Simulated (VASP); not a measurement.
VASP runs on BPt2 (atoms displaced from the space group 129 structure) share one base input (PBE GGA, plane waves, VASP's PBE PAW potentials (set 64)) and change the settings named in each case.

File KPOINTS:
```
Regular mesh
0
gamma
3 3 2
```

File POSCAR:
```
BPt2
3.9998850
  1.0000000000   0.0000000000   0.0000000000
  0.0000000000   1.0000000000   0.0000000000
  0.0000000000   0.0000000000   1.5258458681
Pt B
4 2
Direct
 -0.0019750000   0.0009930000  -0.0007400000
  0.5054330000   0.5125210000  -0.0024950000
  0.5091940000   0.0035080000   0.2779950000
  0.0011570000   0.4914710000   0.7331780000
  0.4934980000  -0.0142780000   0.6952320000
 -0.0073070000   0.5057850000   0.2968290000
```

### INCAR
```
SYSTEM  =  BPt2
PREC  =  Accurate; ENCUT  =  400; LREAL  =  .FALSE.
LASPH  =  .TRUE.
EDIFF  =  1E-6; NELM  =  100; ALGO  =  Normal
LMAXMIX  =  6
ISMEAR  =  0; SIGMA  =  0.05
GGA  =  PE
ISIF  =  2
LWAVE  =  .FALSE.; LCHARG  =  .FALSE.
```

POTCAR, in this order: Pt B (PBE.64 set). Program: vasp_std.

```json
[
 {"change": "base run", "E(σ→0) (eV/atom)": "-5.2044", "pressure (GPa)": "-10.29", "largest force (eV/Å)": "4.899", "−TS (eV)": "-0.0131"},
 {"change": "GGA removed, POTCAR Pt B (LDA.64 set)", "E(σ→0) (eV/atom)": "-6.2535", "pressure (GPa)": "-19.58", "largest force (eV/Å)": "4.169", "−TS (eV)": "-0.0126"},
 {"change": "GGA_COMPAT = .FALSE., LNONCOLLINEAR = .TRUE., LSORBIT = .TRUE., MAGMOM = 0.0 0.0 0.0 0.0 0.0 0.0 0.0 0.0 0.0 0.0 0.0 0.0 0.0 0.0 0.0 0.0 0.0 0.0, program vasp_ncl", "E(σ→0) (eV/atom)": "-5.4539", "pressure (GPa)": "___", "largest force (eV/Å)": "___", "−TS (eV)": "___"},
 {"change": "KPOINTS 2×2×1 Γ-centred mesh", "E(σ→0) (eV/atom)": "-5.0123", "pressure (GPa)": "-11.30", "largest force (eV/Å)": "6.620", "−TS (eV)": "-0.0189"}
]
```

What belongs in the gaps?

- GGA_COMPAT = .FALSE., LNONCOLLINEAR = .TRUE., LSORBIT = .TRUE., MAGMOM = 0.0 0.0 0.0 0.0 0.0 0.0 0.0 0.0 0.0 0.0 0.0 0.0 0.0 0.0 0.0 0.0 0.0 0.0, program vasp_ncl, pressure (GPa): -9.56
- GGA_COMPAT = .FALSE., LNONCOLLINEAR = .TRUE., LSORBIT = .TRUE., MAGMOM = 0.0 0.0 0.0 0.0 0.0 0.0 0.0 0.0 0.0 0.0 0.0 0.0 0.0 0.0 0.0 0.0 0.0 0.0, program vasp_ncl, largest force (eV/Å): 4.736
- GGA_COMPAT = .FALSE., LNONCOLLINEAR = .TRUE., LSORBIT = .TRUE., MAGMOM = 0.0 0.0 0.0 0.0 0.0 0.0 0.0 0.0 0.0 0.0 0.0 0.0 0.0 0.0 0.0 0.0 0.0 0.0, program vasp_ncl, −TS (eV): -0.0129

Energies of different potentials or functionals have different zeros.  Unless said otherwise, spin-orbit coupling is left out, though it shifts the bands of the heavy elements here. At 400 eV the pressure can carry a Pulay error. The 3×3×2 mesh is coarse for this metal, so pressures, forces and −TS aren't converged with k-points; the spin-orbit run is to be compared with the base run on the same mesh only.

Left out are runs that ran out of time, are held back, or changed the cell or the kind of run, fixed moments of cells without a moment, rows past the twelfth, gaps on odd meshes, pressures of charged cells and columns that move by less than the noise.

The structure was generated: BPt2 was put into an ordered model structure, which need not be its known phase. The cell was not relaxed at this level, its atoms were moved at random.
